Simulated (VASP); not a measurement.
OSZICAR of a VASP run on BN (zinc blende):

### OSZICAR
```
       N       E                     dE             d eps       ncg     rms          rms(c)
DAV:   1     0.150694770589E+02    0.15069E+02   -0.60383E+03  1384   0.116E+03
DAV:   2    -0.181421776919E+02   -0.33212E+02   -0.32391E+02  1808   0.217E+02
DAV:   3    -0.184522941255E+02   -0.31012E+00   -0.31012E+00  1720   0.237E+01
DAV:   4    -0.184525622850E+02   -0.26816E-03   -0.26816E-03  1776   0.607E-01
DAV:   5    -0.184525624040E+02   -0.11904E-06   -0.11904E-06  1576   0.979E-03    0.692E+00
DAV:   6    -0.175223968131E+02    0.93017E+00   -0.33957E+00  1832   0.148E+01    0.341E+00
DAV:   7    -0.174353545268E+02    0.87042E-01   -0.11550E-01  1808   0.339E+00    0.195E+00
DAV:   8    -0.174195128152E+02    0.15842E-01   -0.44161E-02  1552   0.196E+00    0.214E-01
DAV:   9    -0.174197504794E+02   -0.23766E-03   -0.52148E-04  1416   0.268E-01    0.796E-02
DAV:  10    -0.174198217661E+02   -0.71287E-04   -0.13217E-04  1912   0.124E-01    0.162E-02
DAV:  11    -0.174198260248E+02   -0.42587E-05   -0.56938E-06  1528   0.255E-02    0.602E-03
DAV:  12    -0.174198261100E+02   -0.85219E-07   -0.90219E-07   696   0.904E-03
   1 F= -.16004634E+02 E0= -.16004634E+02  d E =-.160046E+02
```

Question: Which electronic solver shows in the log?

Answer: It is blocked Davidson (ALGO = Normal, or the opening steps of other solvers). The INCAR had ALGO = Normal.

Question: Can the final energy be trusted as converged?

Answer: Self-consistency was reached. It stopped with EDIFF = 1E-6, NELM = 100, NSW = 40 and EDIFFG = -0.02 after 1 ionic step (PBE GGA, plane waves, VASP's PBE PAW potentials (set 64)).

The compound is BN in the zinc blende structure. This run relaxes it under an external pressure of 20 GPa (PSTRESS = 200), so F and E0 in the last line are enthalpies, with the PV term included. The energy without that term is the -17.4198 eV of the last DAV line.
